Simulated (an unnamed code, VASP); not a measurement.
# Two plane-wave programs on TiGe

```
Ti Ge
1.0
     0.00000    2.92304    2.92304
     2.92304    0.00000    2.92304
     2.92304    2.92304    0.00000
Ti Ge
1 1
Direct
  0.00000 0.00000 0.00000
  0.25000 0.25000 0.25000
```

The cell comes from a database or a generator and needn't be the stable form of this composition.

Alike in both runs: functional PBE; k mesh 10 × 10 × 10; occupations gaussian, width 0.01 eV; no spin polarisation.

The unnamed code relaxed the structure, and its values are those at the end. VASP's run is a single point on that final structure, the one shown.

```csv
,VASP,unnamed code
version,VASP 6.6.1,unnamed code
potentials or method,"VASP PAW PBE potentials, release 64 (Ti_sv, Ge_d)","scalar-relativistic, plane waves, PAW"
plane-wave cutoff (eV),520,420
valence electrons in the cell,26,26
```

```tsv
	VASP	unnamed code	unnamed code less VASP
gap on the k mesh at the Fermi level (eV)	0.25	0.25	-0.001
least direct gap on the mesh (eV)	0.25	0.25	-0.001
pressure (GPa)	0.0	0.0	-0.01
```

A k mesh can miss the band edges.
